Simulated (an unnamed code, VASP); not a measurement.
# PbS2 in two plane-wave programs

Wanted: the spread between two codes on one cell, functional and k mesh. The cell is taken from a series of runs on this material, whose earlier steps may have relaxed, scaled, displaced or heated it; both programs get it as it stands.

Method: plane waves, with VASP 6.6.1 beside it; LDA, in the unnamed code.

## (1) The structure

The cell holds 3 atoms: 1 Pb and 2 S. Cell: a = 3.666 Å, b = 3.666 Å, c = 30.000 Å, α = 90.0°, β = 90.0°, γ = 120.0°. Vacuum lies along c.

Coordinates:

```cif
data_structure
_symmetry_space_group_name_H-M 'P 1'
_symmetry_Int_Tables_number 1
_cell_length_a 3.6655
_cell_length_b 3.6655
_cell_length_c 30.0000
_cell_angle_alpha 90.000
_cell_angle_beta 90.000
_cell_angle_gamma 120.000
_cell_volume 349.08
loop_
_atom_site_label
_atom_site_type_symbol
_atom_site_fract_x
_atom_site_fract_y
_atom_site_fract_z
_atom_site_occupancy
Pb1 Pb 0.33333 0.66667 0.33333 1
S2 S 0.66667 0.33333 0.38848 1
S3 S 0.66667 0.33333 0.27819 1
```

## (2) the unnamed code: zone-centre phonons, LDA

The unnamed code runs on its default PAW (the set named soft_2) files.

Second derivatives magnify differences that forces hide, and they need a tight electronic threshold.

Contents of input.yaml:

```yaml
crystal:
  lattice:
    - [3.6655333949, 0.0, 0.0]
    - [-1.8327666974, 3.1744450384, 0.0]
    - [0.0, 0.0, 30.0]
  atoms:
    - { symbol: Pb, position: [0.3333333333, 0.6666666667, 0.3333333333] }
    - { symbol: S, position: [0.6666666667, 0.3333333333, 0.388475928] }
    - { symbol: S, position: [0.6666666667, 0.3333333333, 0.2781907386] }
  periodic: [true, true, false]
kpoints:
  mp_grid: { grid: [12, 12, 1] }
hamiltonian:
  xc: lda
scf:
  occupations: { method: gaussian, width: 0.01 }
output:
  eigenvalues: true
phonons:
  method: dfpt
  qmesh: [3, 3, 1]
  temperatures: { t_max: 1000, t_step: 50 }
  qpath:
    path:
      - [0.0, 0.0, 0.0]
      - [0.5, 0.0, 0.0]
      - [0.33333333, 0.33333333, 0.0]
      - [0.0, 0.0, 0.0]
    npoints: 10
```

On the command line:

```
dft run input.yaml --threads 8 --pin off --max-ram 14336MiB --backend cpu --events-out ev --progress --plain --runs-dir out
```

Numbers of over 12 decimals in the logs are rounded to 6 here.

The log of the run:

```text
Engine: dft, aarch64-unknown-linux-gnu
Pseudopotentials: kind: paw
Pseudopotential: Pb, paw, valence charge 14, recommended cutoff 420 eV (normal), Pb.paw
Pseudopotential: S, paw, valence charge 6, recommended cutoff 420 eV (normal), S.paw
Functional definition: SPW92
  exchange = slater_x
  correlation = pw_c
Crystal: 3 atoms, lattice volume = 349.081 Å³
Basis set: ecut = 420 eV, 6785 PW (Γ), exchange–correlation on 50×50×432 points (8 copies of the dense FFT grid, shifted against one another)
Bands: 17, of which v1, the nominal top of the filled ones, is band 13 counted from 1 (12 counted from 0)
Symmetry: 12 space group operations
k-points: 19 of 144 (time reversal used)
Non-local potential: Pb, projectors of the file, l = 0: 2, l = 1: 2, l = 2: 2, l = 3: 2
Non-local potential: S, projectors of the file, l = 0: 2, l = 1: 2, l = 2: 2
PAW form: soft (Blöchl's): semilocal exchange-correlation on the pseudo side does not see the compensation charge
PAW frozen core: Pb, regenerated for the run's functional, and the local potential with it (the file was generated under x = pbe(κ = 0.804, μ = 0.219515), c = pbe(β = 0.066725))
PAW frozen core: S, regenerated for the run's functional, and the local potential with it (the file was generated under x = pbe(κ = 0.804, μ = 0.219515), c = pbe(β = 0.066725))
PAW one-centre angular grid: Pb, 590 points (default); XC on 64 Gauss nodes
PAW one-centre angular grid: S, 110 points (default); XC on 64 Gauss nodes
Initial density: superposition of atomic densities (neutral atoms: chi_scale 0, normalization atom), corrected by the library's trained network
Initial wavefunctions: pseudopotential atomic-orbital guess
Functional: x = slater, c = lda
SCF iter   1: F=—  HF=-13340.519089 eV  |F-HF|=—  |Δ(HF+E_count)|=         —  Δρ=2.38e-3  dr2=1.40e-2  ethr=1.77e-3  ⟨swp⟩=16.7  Hψ=3539  notcnv=0
preconditioner: auto → none  [insulator: Δε(μ)=0.067 eV  Ē_g=13.364 eV  σ=0.010 eV  W_gap=1.00  n_scr=16 (ndim 8)  ℏωp=10.1 eV  f_vac=0.763  D(μ)=0.00/eV (n_scr^D=0)  ε∞_Penn≈1.6]
SCF iter   2: F=—  HF=-13340.516279 eV  |F-HF|=—  |Δ(HF+E_count)|=   2.81e-3  Δρ=9.13e-4  dr2=1.95e-3  ethr=5.38e-5  ⟨swp⟩=3.9  Hψ=936  notcnv=0
SCF iter   3: F=—  HF=-13340.517297 eV  |F-HF|=—  |Δ(HF+E_count)|=   1.02e-3  Δρ=3.07e-4  dr2=8.84e-4  ethr=7.49e-6  ⟨swp⟩=4.1  Hψ=882  notcnv=0
SCF iter   4: F=—  HF=-13340.517227 eV  |F-HF|=—  |Δ(HF+E_count)|=   7.00e-5  Δρ=1.42e-4  dr2=1.38e-4  ethr=3.40e-6  ⟨swp⟩=3.4  Hψ=607  notcnv=0
SCF iter   5: F=—  HF=-13340.517242 eV  |F-HF|=—  |Δ(HF+E_count)|=   1.49e-5  Δρ=3.94e-5  dr2=1.01e-5  ethr=5.31e-7  ⟨swp⟩=2.7  Hψ=523  notcnv=0
SCF iter   6: F=—  HF=-13340.517248 eV  |F-HF|=—  |Δ(HF+E_count)|=   5.58e-6  Δρ=7.95e-6  dr2=2.56e-7  ethr=3.89e-8  ⟨swp⟩=3.1  Hψ=591  notcnv=0
SCF iter   7: F=—  HF=-13340.517308 eV  |F-HF|=—  |Δ(HF+E_count)|=   6.03e-5  Δρ=3.08e-6  dr2=2.54e-8  ethr=9.84e-10  ⟨swp⟩=3.3  Hψ=738  notcnv=0
SCF iter   8: F=—  HF=-13340.517308 eV  |F-HF|=—  |Δ(HF+E_count)|=   1.01e-8  Δρ=3.89e-7  dr2=7.13e-10  ethr=9.78e-11  ⟨swp⟩=2.7  Hψ=655  notcnv=0
SCF iter   9: F=—  HF=-13340.517308 eV  |F-HF|=—  |Δ(HF+E_count)|=  5.68e-10  Δρ=1.55e-7  dr2=1.02e-10  ethr=2.74e-12  ⟨swp⟩=3.4  Hψ=741  notcnv=0
SCF iter  10: F=-13340.517308 eV  HF=-13340.517308 eV  |F-HF|=3.64e-12  |Δ(HF+E_count)|=  3.64e-12  Δρ=2.69e-8  dr2=3.07e-12  ethr=1.00e-12  ⟨swp⟩=10.1  Hψ=2724  notcnv=0
SCF 1 converged in 10 iterations: F = -13340.517308 eV  dr2 = 3.07e-12
  greatest PAW one-centre occupation: 0.983 electrons in one spin orbital (limit 2), on the Pb atom at site 0 (counted from 0), in its partial waves of l = 2
NSCF: frozen V_eff on 19 k-points
NSCF: frozen V_eff on 43 k-points
DFPT response loops at q = (0, 0, 0) (fractional): preconditioner auto → none (the input reference at scf.mixing.eps_inf says where Resta's filter doesn't serve); β = 0.50; Broyden in place of MSR1
NSCF: frozen V_eff on 156 k-points
DFPT response loops at q = (0, 0.333333, 0) (fractional): mixed as the last ones told, above
NSCF: frozen V_eff on 156 k-points
DFPT response loops at q = (0.333333, 0.333333, 0) (fractional): mixed as the last ones told, above
SCF converged after 10 iterations
Free energy (F): -13340.517308 eV
Harris-Foulkes:  -13340.517308 eV  (|F-HF|=3.64e-12)
Internal energy: -13340.517308 eV  (E = F + TS)
E sigma→0 (E₀):  -13340.517308 eV
Fermi energy:    -6.577066 eV
--- Per-component energies (eV) ---
  E_band       = -418.115831
  E_kinetic    = 504.174029
  E_local      = -33213.683788  (includes V_loc(G=0)·N_el)
  E_nonlocal   = 416.051775
  E_hartree    = 16269.030373
  E_xc         = -407.982292
  E_vxc        = -304.640500  (∫ρ·V_xc dr)
  E_paw        = -11246.689221  (= ΣΔE_a)
  E_vpaw       = -358.078148  (= ΣTr[D̂ρ^β])
  E_aug_tail   = 0.000049  (compensation charges beyond the density's cutoff)
  E_ewald      = 14338.353087
  E_core_change = 0.228681  (= ΣΔE_core)
  E_smearing   = -0.000000  (= −TS)
  E_closure    = 0.000000  (closes the sum)
  Σ components = -13340.517308   (vs F -13340.517308, Δ=0.00e0)
--- Band table (eV; the first three rows and the last of 19) ---
  k-point 0: bands = [... 9 lower, -7.2059, -7.2059, -6.6121, -6.6121, -6.2203, -2.2493, -1.3067, -1.3067]
  k-point 1: bands = [... 9 lower, -7.8343, -7.3325, -6.9475, -6.6455, -5.7714, -1.8921 (-1.8921°), -1.7592, -1.1823]
  k-point 2: bands = [... 9 lower, -8.1484, -7.6494, -7.4762, -6.7342, -5.4153, -2.4590, -1.2290, -0.9286]
  k-point 18: bands = [... 9 lower, -9.9813, -9.5633, -8.4717, -6.7476, -5.7521, -3.6939, 0.0744, 0.1363]
  ° read free of the cell's end (the report's vacuum.weakly_bound_levels)
--- Phonons (Γ-DFPT): 4 representative perturbations + reference (Σ response iterations 20) ---
  ASR residual: 3.132e-5 → 0.000e0 eV/Å²; symmetrization residual: 9.370e-6 eV/Å²
  ASR residual per site (eV/Å²): 2.06e-5 3.13e-5 3.13e-5
  Γ frequencies (cm⁻¹): -141.82 -141.82 0.00 0.00 0.00 167.67 167.67 279.66 327.33
--- Phonons (arbitrary-q DFPT): 3 irreducible q on the 3×3×1 mesh ---
  q = [0.0000, 0.0000, 0.0000] (star 1, of the zone-centre solve; hermiticity 1.33e-6, symmetrization 3.04e-11): -141.82 -141.82 -0.00 0.00 0.00 167.67 167.67 279.66 327.33
  q = [0.0000, 0.3333, 0.0000] (star 6, 6 solved perturbations on 78 of 144 k-point pairs; hermiticity 2.08e-6, symmetrization 4.26e-10): -122.65 -13.06 58.95 123.38 164.28 179.71 230.43 232.13 319.85
  q = [0.3333, 0.3333, 0.0000] (star 2, 4 solved perturbations in 218 linear systems a pass and spin channel, the states on 78 of 144 k-point pairs; hermiticity 1.59e-6, symmetrization 1.23e-7): 10.97 101.11 122.49 152.17 153.85 209.43 214.13 223.47 315.53
  sum rule: each row above includes the acoustic sum rule's correction from the zone centre's row sums; it moved no ω² by more than (0.52 cm⁻¹)²
  mesh force constants: q→R imaginary residual 0.00e0; ASR residual 3.132e-5 → 0.000e0 eV/Å²; symmetrization residual 8.882e-15 eV/Å²
  interpolated dispersion: 31 rows × 9 modes
  density of states and harmonic sums: on the 21×21×1 q-mesh, interpolated from the force constants of a 3×3×1 supercell (no non-analytic term)
  largest difference from the sums on the solved wave vectors: F 1.41e-1 eV, S 1.87e-4 and C_V 5.13e-5 eV/K
  zero-point energy: 0.081649 eV/cell   skipped modes (ω ≤ 0): 69, of them read as no rigid motion or as one in doubt: 66 (1.351e0 modes/cell left out, lowest -141.82 cm⁻¹)   left out of the sums: 1.51e-1 of the cell's modes: C_V's classical limit lies that fraction below 3 k_B per atom; for a crystal, a wire or a layer, F and S can be off by more, and a phonons.interpolated_qmesh denser along its periods is the remedy for the sampling
```

Wall time 1.7 min (8 threads of Arm Neoverse V2, shared host).

(Part 1 of 2 ends here.)

[Lines on the potential files, build, host, timing and source positions are cut from VASP's logs without a mark.]

[Logs are printed without paths, hosts, clocks, repeated set-up lines and the standing remarks that a program may print on its own settings, such as how far it seeks lower states.]

[Hosts, paths, dates, database ids (printed as entryN), source tags and the programs' standing remarks are cut or masked in the printed files.]

[VASP runs that did not converge can be left out without a line of their own.]
